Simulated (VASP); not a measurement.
Calculation: LDA (Ceperley-Alder, Perdew-Zunger), VASP's LDA PAW potentials (set 64) (plane waves; VASP).

The input files of a VASP run:

File KPOINTS:
```
k-points along high-symmetry lines
15
Line-mode
Reciprocal
  0.000000   0.000000   0.000000 ! GAMMA
  0.500000  -0.500000   0.500000 ! H

  0.500000  -0.500000   0.500000 ! H
  0.000000  -0.000000   0.500000 ! N

  0.000000  -0.000000   0.500000 ! N
  0.000000   0.000000   0.000000 ! GAMMA

  0.000000   0.000000   0.000000 ! GAMMA
  0.250000   0.250000   0.250000 ! P

  0.250000   0.250000   0.250000 ! P
  0.500000  -0.500000   0.500000 ! H

  0.250000   0.250000   0.250000 ! P
  0.000000  -0.000000   0.500000 ! N
```

**INCAR**
```
# general
SYSTEM = Li
PREC   = Accurate
ENCUT  = 520
LREAL  = F   # projection in real space or not
LASPH  = T   # aspherical one-centre terms
ICHARG = 11   # fixed density

# electronic loop
EDIFF  = 1E-7
NELM   = 100   # most electronic steps
ALGO   = Normal   # blocked Davidson

# smearing
ISMEAR = 0   # Gaussian
SIGMA  = 0.05

# output
LWAVE  = F
LCHARG = F
LORBIT = 11
```

POSCAR:
```
Li
1
   -1.6766740298     1.6766740298     1.6766740298
    1.6766740298    -1.6766740298     1.6766740298
    1.6766740298     1.6766740298    -1.6766740298
Li
1
Direct
  0.0000000000   0.0000000000   0.0000000000
```

POTCAR, in this order: Li_sv (LDA.64 set). Program: vasp_std. Read from the step before: CHGCAR.

Output

File OUTCAR:
```
 ion  position               nearest neighbor table
   1  0.000  0.000  0.000-
  LATTYP: Found a body centered cubic cell.
 ALAT       =     3.3533480596
 Subroutine PRICEL returns:
 Original cell was already a primitive cell.
 Subroutine GETGRP returns: Found 48 space group operations
The static configuration has the point symmetry O_h .
The dynamic configuration has the point symmetry O_h .
 Subroutine INISYM returns: Found 48 space group operations
   k-points           NKPTS =     90   k-points in BZ     NKDIM =     90   number of bands    NBANDS=      5
   number of dos      NEDOS =    301   number of ions     NIONS =      1
   total plane-waves  NPLWV =  13824
   dimension x,y,z NGX =    24 NGY =   24 NGZ =   24
   dimension x,y,z NGXF=    48 NGYF=   48 NGZF=   48
   ions per type =               1
   PREC   = accura    normal or accurate (medium, high low for compatibility)
   ISTART =      0    job   : 0-new  1-cont  2-samecut
   ICHARG =     11    charge: 1-file 2-atom 10-const
   ISPIN  =      1    spin polarized calculation?
   LNONCOLLINEAR =      F non collinear calculations
   LSORBIT =      F    spin-orbit coupling
   INIWAV =      1    electr: 0-lowe 1-rand  2-diag
   ENCUT  =  520.0 eV  38.22 Ry    6.18 a.u.   5.40  5.40  5.40*2*pi/ulx,y,z
   NELM   =    100;   NELMIN=  2; NELMDL= -5     # of ELM steps
   EDIFF  = 0.1E-06   stopping-criterion for ELM
   LREAL  =      F    real-space projection
   NLSPLINE    = F    spline interpolate recip. space projectors
   LMAXMIX     =    2 max onsite mixed and CHGCAR
   VOSKOWN=      0    Vosko Wilk Nusair interpolation
   EDIFFG = 0.1E-05   stopping-criterion for IOM
   NSW    =      0    number of steps for IOM
   NBLOCK =      1;   KBLOCK =      1    inner block; outer block
   IBRION =     -1    ionic relax: 0-MD 1-quasi-New 2-CG
   NFREE  =      0    steps in history (QN), initial steepest desc. (CG)
   ISIF   =      2    stress and relaxation
   ISYM   =      2    0-nonsym 1-usesym 2-fastsym
   TEIN   =    0.0    initial temperature
   TEBEG  =    0.0;   TEEND  =   0.0 temperature during run
   SMASS  =  -3.00    Nose mass-parameter (am)
...
```

**OSZICAR**
```
       N       E                     dE             d eps       ncg     rms          rms(c)
DAV:   1    -0.203650012010E+00   -0.20365E+00   -0.72746E+02   905   0.417E+02
DAV:   2    -0.221047595580E+01   -0.20068E+01   -0.19550E+01  1230   0.566E+01
DAV:   3    -0.232029041611E+01   -0.10981E+00   -0.10980E+00  1175   0.904E+00
DAV:   4    -0.232236573621E+01   -0.20753E-02   -0.20750E-02  1135   0.120E+00
DAV:   5    -0.232238337628E+01   -0.17640E-04   -0.17640E-04  1160   0.109E-01
DAV:   6    -0.232238365014E+01   -0.27386E-06   -0.27406E-06  1140   0.102E-02
DAV:   7    -0.232238365383E+01   -0.36859E-08   -0.36694E-08   995   0.101E-03
   1 F= -.23223837E+01 E0= -.23222733E+01  d E =-.220663E-03
```

OUTCAR:
```
 val. band max:        1.3262248993   @ k =   0.3214  -0.3214   0.3214

 cond. band min:       1.4428311078   @ k =   0.0893   0.0893   0.4107



 k-point     1 :       0.0000    0.0000    0.0000
  band No.  band energies     occupation
      1     -44.7012      2.00000
      2      -2.7718      2.00000
      3      15.9152      0.00000
      4      15.9152      0.00000
      5      15.9152      0.00000

 k-point     2 :       0.0357   -0.0357    0.0357
  band No.  band energies     occupation
      1     -44.7005      2.00000
      2      -2.7232      2.00000
      3      15.6410      0.00000
      4      15.6410      0.00000
      5      15.7994      0.00000

 k-point     3 :       0.0714   -0.0714    0.0714
  band No.  band energies     occupation
      1     -44.6983      2.00000
      2      -2.5771      2.00000
      3      14.8903      0.00000
      4      14.8903      0.00000
      5      15.5098      0.00000

 k-point     4 :       0.1071   -0.1071    0.1071
  band No.  band energies     occupation
      1     -44.6949      2.00000
      2      -2.3326      2.00000
      3      13.8591      0.00000
      4      13.8591      0.00000
      5      15.1530      0.00000

 k-point     5 :       0.1429   -0.1429    0.1429
  band No.  band energies     occupation
      1     -44.6906      2.00000
      2      -1.9879      2.00000
      3      12.7361      0.00000
      4      12.7361      0.00000
      5      14.8122      0.00000

 k-point     6 :       0.1786   -0.1786    0.1786
  band No.  band energies     occupation
      1     -44.6856      2.00000
      2      -1.5409      2.00000
      3      11.6304      0.00000
      4      11.6304      0.00000
      5      14.5108      0.00000

 k-point     7 :       0.2143   -0.2143    0.2143
  band No.  band energies     occupation
      1     -44.6802      2.00000
      2      -0.9885      2.00000
      3      10.5958      0.00000
      4      10.5958      0.00000
...
```

The density is held fixed in this step, so its total energy and stress have no physical meaning. Li is a metal: the printed valence band maximum and conduction band minimum are only the sampled levels just below and above the Fermi level, and the space between them comes from the spacing of the k-points, not from a band gap.

The compound is Li in the bcc structure. It was relaxed first, which changed the volume by -11 %.
